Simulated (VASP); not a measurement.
# TbMn2Si2 (P1) in VASP: single point with PBE

Aim: the single point of TbMn2Si2 with PBE.

Program: VASP 6.6.1. These are calculated values, not measurements. Logs are shortened: lines on timing, memory, paths and dates and some standing lists are left out, and cuts for length are marked.

### 1 The cell of the first run

The typed cell holds 5 atoms: a = 3.970 Å, b = 4.012 Å, c = 5.712 Å, α = 68.75°, β = 67.96°, γ = 89.04°.

### 2 Single point, PBE

Contents of POSCAR:

```
TbMn2Si2
1.0
    0.0334950000      3.9691710000     -0.0486880000
    4.0115960000      0.0334950000     -0.0119340000
    2.0384400000      2.0661770000     -4.9194010000
Si Mn Tb
2 2 1
Direct
    0.4031850000      0.3975310000      0.2389330000
    0.6668080000      0.6982040000      0.6940940000
    0.8009820000      0.2341490000      0.4976500000
    0.3195730000      0.7446800000      0.4622690000
    0.9456360000      0.9143950000      0.0107270000
```

Contents of INCAR.step1:

```
PREC     = Accurate       # precision mode
ENCUT    = 520            # plane-wave cutoff, eV
EDIFF    = 1E-6           # SCF threshold, eV
ISMEAR   = -1             # smearing method
SIGMA    = 0.1            # smearing width, eV
LREAL    = F              # projectors in reciprocal space
LASPH    = T              # aspherical terms in the spheres
NELM     = 100            # most SCF steps
ALGO     = Normal         # electronic algorithm
ISIF     = 2              # what is computed and relaxed
LWAVE    = F              # write WAVECAR
LCHARG   = T              # write CHGCAR
LMAXMIX  = 6              # l up to which the mixer works
GGA      = PE             # functional
NBANDS   = 34             # bands
```

Contents of KPOINTS.step1:

```
Automatic mesh
0
Gamma
  5 5 4
  0 0 0.5
```

Contents of INCAR.step2:

```
PREC     = Accurate       # precision mode
ENCUT    = 520            # plane-wave cutoff, eV
EDIFF    = 1E-6           # SCF threshold, eV
ISMEAR   = -5             # smearing method
SIGMA    = 0.1            # smearing width, eV
LREAL    = F              # projectors in reciprocal space
LASPH    = T              # aspherical terms in the spheres
NELM     = 100            # most SCF steps
ALGO     = Normal         # electronic algorithm
ISIF     = 2              # what is computed and relaxed
LWAVE    = F              # write WAVECAR
LCHARG   = F              # write CHGCAR
LMAXMIX  = 6              # l up to which the mixer works
GGA      = PE             # functional
LORBIT   = 11             # projections on sites
NBANDS   = 34             # bands
NEDOS    = 2001           # points of the DOS
ICHARG   = 11             # starting density
```

Contents of KPOINTS.step2:

```
regular mesh
0
Gamma
  8 8 6
```

Potentials or basis: VASP PAW PBE potentials, release 64 (Si, Mn_pv, Tb).

The run is started by

```
> cat potpaw_PBE.64/Si/POTCAR potpaw_PBE.64/Mn_pv/POTCAR potpaw_PBE.64/Tb/POTCAR > POTCAR
> cp INCAR.step1 INCAR
> cp KPOINTS.step1 KPOINTS
> mpirun -np 1 vasp_std > vasp.out
> cp INCAR.step2 INCAR
> cp KPOINTS.step2 KPOINTS
> mpirun -np 1 vasp_std > vasp.out
```

OUTCAR:

```text
PREC = Accurate
   ENCUT = 520
   EDIFF = 1E-6
   ISMEAR = -5
   LREAL = F
   LASPH = T
   NELM = 100
   ISIF = 2
   GGA = PE
   LORBIT = 11
   ICHARG = 11

 ion  position               nearest neighbor table
   1  0.403  0.398  0.239-   4 2.15   3 2.24   4 2.43   3 2.47   5 2.59   2 2.67   5 3.00   5 3.11

   2  0.667  0.698  0.694-   3 2.00   4 2.21   4 2.40   3 2.46   1 2.67   5 2.81   5 3.06
   3  0.801  0.234  0.498-   2 2.00   1 2.24   2 2.46   1 2.47   4 2.78   4 2.82   4 2.83   4 2.87
                             5 2.98   5 3.01   5 3.33
   4  0.320  0.745  0.462-   1 2.15   2 2.21   2 2.40   1 2.43   5 2.70   3 2.78   3 2.82   3 2.83
                             3 2.87   5 3.24   5 3.30
   5  0.946  0.914  0.011-   1 2.59   4 2.70   2 2.81   3 2.98   1 3.00   3 3.01   2 3.06   1 3.11
                             4 3.24   4 3.30   3 3.33

  LATTYP: Found a triclinic cell.
 ALAT       =     3.9696109209
 B/A-ratio  =     1.4097317347
 C/A-ratio  =     1.4388853641
 COS(alpha) =     0.0063662838
 COS(beta)  =     0.3752722050
 COS(gamma) =     0.6972951550

  Lattice vectors:

 A1 = (  -0.0334950000,  -3.9691710000,   0.0486880000)
 A2 = (   3.9781010000,  -3.9356760000,   0.0367540000)
 A3 = (  -2.0384400000,  -2.0661770000,   4.9194010000)

Analysis of symmetry for initial positions (statically):
=====================================================================
 Subroutine PRICEL returns:
 Original cell was already a primitive cell.

 Routine SETGRP: Setting up the symmetry group for a
 triclinic supercell.

 Subroutine GETGRP returns: Found  1 space group operations
 (whereof  1 operations were pure point group operations)
 out of a pool of  2 trial point group operations.

The static configuration has the point symmetry C_1 .

Analysis of symmetry for dynamics (positions and initial velocities):
=====================================================================
 Subroutine PRICEL returns:
 Original cell was already a primitive cell.

 Routine SETGRP: Setting up the symmetry group for a
 triclinic supercell.

 Subroutine GETGRP returns: Found  1 space group operations
 (whereof  1 operations were pure point group operations)
 out of a pool of  2 trial point group operations.

The dynamic configuration has the point symmetry C_1 .

 Subroutine INISYM returns: Found  1 space group operations
 (whereof  1 operations are pure point group operations),
 and found     1 'primitive' translations

----------------------------------------------------------------------------------------

                                     Primitive cell

  volume of cell :      77.8287

  direct lattice vectors                    reciprocal lattice vectors
     0.033495000  3.969171000 -0.048688000    -0.001800333  0.253252582  0.105621556
     4.011596000  0.033495000 -0.011934000     0.249590992 -0.000841949  0.103068777
     2.038440000  2.066177000 -4.919401000    -0.000587666 -0.002504434 -0.204572167

  length of vectors
     3.969610921  4.011753582  5.711815055     0.274401211  0.270036192  0.204588341

  position of ions in fractional coordinates (direct lattice)
     0.403185000  0.397531000  0.238933000
     0.666808000  0.698204000  0.694094000
     0.800982000  0.234149000  0.497650000
     0.319573000  0.744680000  0.462269000
     0.945636000  0.914395000  0.010727000

  ion indices of the primitive-cell ions
   primitive index   ion index
                 1           1
                 2           2
                 3           3
                 4           4
                 5           5

----------------------------------------------------------------------------------------

 KPOINTS: regular mesh

Automatic generation of k-mesh.
 Grid dimensions read from file:
 generate k-points for:    8    8    6

 Generating k-lattice:

  Cartesian coordinates                     Fractional coordinates (reciprocal lattice)
    -0.000225042  0.031656573  0.013202695     0.125000000  0.000000000  0.000000000
     0.031198874 -0.000105244  0.012883597     0.000000000  0.125000000  0.000000000
    -0.000097944 -0.000417406 -0.034095361     0.000000000  0.000000000  0.166666667

  Length of vectors
     0.034300151  0.033754524  0.034098057

  Shift w.r.t. Gamma in fractional coordinates (k-lattice)
     0.000000000  0.000000000  0.000000000

 TETIRR: Found   1152 inequivalent tetrahedra from     2304

 Subroutine IBZKPT returns following result:
 ===========================================

 Found    196 irreducible k-points:

 Following reciprocal coordinates:
            Coordinates               Weight
  0.000000  0.000000  0.000000      1.000000
  0.125000  0.000000 -0.000000      2.000000
  0.250000  0.000000 -0.000000      2.000000
  0.375000  0.000000 -0.000000      2.000000
  0.500000  0.000000 -0.000000      1.000000
 -0.000000  0.125000  0.000000      2.000000
[... 16 lines left out ...]
  0.125000  0.375000  0.000000      2.000000
  0.250000  0.375000  0.000000      2.000000
 [... further k-points ...]
   k-points           NKPTS =    196   k-points in BZ     NKDIM =    196   number of bands    NBANDS=     34
   number of dos      NEDOS =   2001   number of ions     NIONS =      5
   total plane-waves  NPLWV =  37800
   dimension x,y,z NGX =    30 NGY =   30 NGZ =   42
   dimension x,y,z NGXF=    60 NGYF=   60 NGZF=   84
   ions per type =               2   2   1
   NGX,Y,Z   is equivalent  to a cutoff of  12.56, 12.43, 12.22 a.u.
   NGXF,Y,Z  is equivalent  to a cutoff of  25.13, 24.86, 24.45 a.u.
 SYSTEM =  unknown system
   PREC   = accura    normal or accurate (medium, high low for compatibility)
   ISTART =      0    job   : 0-new  1-cont  2-samecut
   ICHARG =     11    charge: 1-file 2-atom 10-const
   ISPIN  =      1    spin polarized calculation?
   LNONCOLLINEAR =      F non collinear calculations
   LSORBIT =      F    spin-orbit coupling
   LASPH  =      T    aspherical Exc in radial PAW
   ENCUT  =  520.0 eV  38.22 Ry    6.18 a.u.   7.38  7.46 10.62*2*pi/ulx,y,z
   NELM   =    100;   NELMIN=  2; NELMDL=  0     # of ELM steps
   EDIFF  = 0.1E-05   stopping-criterion for ELM
   LREAL  =      F    real-space projection
   EDIFFG = 0.1E-04   stopping-criterion for IOM
   NSW    =      0    number of steps for IOM
   IBRION =     -1    ionic relax: 0-MD 1-quasi-New 2-CG
   NFREE  =      0    steps in history (QN), initial steepest desc. (CG)
   ISIF   =      2    stress and relaxation
   ISYM   =      2    0-nonsym 1-usesym 2-fastsym
   POTIM  = 0.5000    time-step for ionic-motion
   TEBEG  =    0.0;   TEEND  =   0.0 temperature during run
   PSTRESS=    0.0 pullay stress
   NELECT =      53.0000    total number of electrons
   NUPDOWN=      -1.0000    fix difference up-down
   EMIN   =  10.00;   EMAX   =-10.00  energy-range for DOS
   EFERMI =   0.00;   METHOD = LEGACY
   ISMEAR =    -5;   SIGMA  =   0.10  broadening in eV -4-tet -1-fermi 0-gaus
   EFERMI_NEDOS =   21; number of points for ismear=-14 and -15
   IALGO  =     38    algorithm
   IMIX   =      4    mixing-type and parameters
     AMIX     =   0.40;   BMIX     =  1.00
     AMIX_MAG =   1.60;   BMIX_MAG =  1.00
  volume/ion in A,a.u.               =      15.57       105.04
  Fermi-wavevector in a.u.,A,eV,Ry     =   1.440302  2.721776 28.224868  2.074469
  Thomas-Fermi vector in A             =   2.559061
   LORBIT       =     11    0 simple, 1 ext, 2 COOP (PROOUT), +10 PAW based schemes
   GGA     = PE    functional components
   LHFCALC =     F    Hartree Fock is set to
   AEXX    =    0.0000 exact exchange contribution
   IVDW    =     0    specifies the selected vdW correction
   LEPSILON=     F    determine dielectric tensor
   LRPA    =     F    only Hartree local field effects (RPA)
 non-spin polarized calculation
 Fermi weights with tetrahedron method with Bloechl corrections
  energy-cutoff  :      520.00
  volume of cell :       77.83
 maximum number of plane-waves:      2119
 NGX is ok and might be reduce to    30

 number of electron      52.9999988 magnetization

 Free energy of the ion-electron system (eV)
  ---------------------------------------------------
  ext. energy  EPLUGINS =         0.00000000
  ---------------------------------------------------
  free energy    TOTEN  =       -33.52466420 eV

  energy without entropy =      -33.52466420  energy(sigma->0) =      -33.52466420

 E-fermi :   7.0315     XC(G=0): -11.7323

 val. band max:        7.0361975724   @ k =  -0.0000   0.2500   0.1667
 cond. band min:       7.0276109245   @ k =  -0.1250   0.5000   0.3333
 fundamental gap:     -0.0085866478
 Fermi energy:         7.0315495978

 k-point     1 :       0.0000    0.0000    0.0000
  band No.  band energies     occupation
      1     -40.4972      2.00000
      2     -40.4775      2.00000
      3     -40.3994      2.00000
      4     -40.3689      2.00000
      5     -40.3509      2.00000
      6     -40.3124      2.00000
[... 26 lines left out ...]
     33       8.3602      0.00000
     34       9.8443      0.00000

 k-point     2 :       0.1250    0.0000   -0.0000
  band No.  band energies     occupation
      1     -40.4934      2.00000
      2     -40.4740      2.00000
      3     -40.4024      2.00000
      4     -40.3734      2.00000
      5     -40.3504      2.00000
      6     -40.3134      2.00000
[... 26 lines left out ...]
     33       8.6010      0.00000
     34       9.7849      0.00000
[... 775 lines left out ...]
     33       9.0256      0.00000
     34      10.2092      0.00000

 k-point    24 :       0.2500    0.3750    0.0000
  band No.  band energies     occupation
      1     -40.4936      2.00000
      2     -40.4701      2.00000
      3     -40.4147      2.00000
      4     -40.3717      2.00000
      5     -40.3435      2.00000
      6     -40.3186      2.00000
[... 26 lines left out ...]
     33       8.9167      0.00000
     34       9.5790      0.00000

 [... further k-points ...]

------------------------ aborting loop because EDIFF is reached ----------------------------------------

  FORCE on cell =-STRESS in cart. coord.  units (eV):
  Direction    XX          YY          ZZ          XY          YZ          ZX
  --------------------------------------------------------------------------------------
  -------------------------------------------------------------------------------------
  Total       -1.1694626     -4.0233005      1.2724201      0.0729755      3.6102931      2.6921552
  in kB      -24.0744882    -82.8234276     26.1939649      1.5022704     74.3212819     55.4205500
  external PRESSURE =     -26.9013170 kB  Pullay stress =       0.0000000 kB

 VOLUME and BASIS-vectors are now :
 -----------------------------------------------------------------------------
  energy-cutoff  :      520.00
  volume of cell :       77.83
      direct lattice vectors                 reciprocal lattice vectors
     0.033495000  3.969171000 -0.048688000    -0.001800333  0.253252582  0.105621556
     4.011596000  0.033495000 -0.011934000     0.249590992 -0.000841949  0.103068777
     2.038440000  2.066177000 -4.919401000    -0.000587666 -0.002504434 -0.204572167

 POSITION                                       TOTAL-FORCE (eV/Angst)
 -----------------------------------------------------------------------------------
      2.09529      2.10730     -1.19978        -3.202748     -0.158532      0.307936
      4.23812      4.10418     -3.45532        -4.830573      0.697847     -2.602972
      1.98057      4.21531     -2.48993         3.986504     -1.009515      2.043109
      3.94037      2.24851     -2.29853         1.788902     -1.349738     -0.715509
      3.72172      3.80618     -0.10972         2.257915      1.819939      0.967436
 -----------------------------------------------------------------------------------
    total drift:                                0.044694      0.170566      0.193649

  FREE ENERGIE OF THE ION-ELECTRON SYSTEM (eV)
  ---------------------------------------------------
  free  energy   TOTEN  =       -33.5246642040 eV

  energy  without entropy=      -33.5246642040  energy(sigma->0) =      -33.52466420

 total charge

# of ion       s       p       d       f       tot
--------------------------------------------------
    1        0.789   0.973   0.000   0.000   1.762
    2        0.799   0.987   0.000   0.000   1.786
    3        0.367   6.357   5.234   0.000  11.958
    4        0.364   6.347   5.192   0.000  11.903
    5        2.040   5.635   0.479   8.494  16.649
--------------------------------------------------
tot          4.359  20.299  10.906   8.494  44.057
```

Wall time 17 min (1 thread of Intel Xeon Platinum 8259CL at 2.50GHz (Skylake/Cascade Lake), shared host); peak memory 0.62 GiB.

What came out:

```yaml
Valence_electrons_inside_the_program's_atomic_spheres: Si 1.76, 1.79; Mn 11.96, 11.90; Tb 16.65
```

Caveat: spin-orbit coupling is left out, which moves the levels of the heavy elements; the run has no spin polarisation; semilocal functionals describe open f shells poorly, which spoils levels, moments and volumes; tetrahedron occupations give inexact forces and stress in metals. Spin polarisation is off, so any magnetic state and its effect on volume and gap are missing.
